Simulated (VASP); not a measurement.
A 63-atom supercell of C (diamond) holds one Ge atom in place of two neighbouring C atoms (a germanium–vacancy centre) in charge state -1. In the 3 μB geometry, Ge sits midway between the two vacant sites, with six C neighbours at 2.04 Å. It is relaxed twice with PBE, with the total moment held at 1 and at 3 μB. The energies are single points on these geometries, without further relaxation (forces of up to 0.67 eV/Å remain at 1 μB and 0.15 eV/Å at 3 μB), computed with HSE06 screened hybrid, VASP's PBE PAW potentials (set 64) (plane waves; VASP). Settings: PREC = Normal, LREAL = Auto, ISYM = 0, NELECT = 253.0, EDIFF = 1E-5, 400 eV cut-off, 1×1×1 Γ-centred mesh, Gaussian smearing of 0.050 eV, potentials C Ge.

The cell is charged, with a uniform compensating background. The supercell is sampled at Γ alone, which is coarse: total energies, pressure and levels can be off, energies of defects by several tenths of an eV.

Task: Which spin state lies lower, and by how much?

Result: The state with 1 μB lies lower, by 3.09 eV. At 3 μB, the highest filled spin-up level is at 13.8 eV, far above that at 1 μB (10.6 eV).

The cell is a supercell with a defect, built from C (diamond). The cell's shape and the atomic positions come from PBE relaxations.
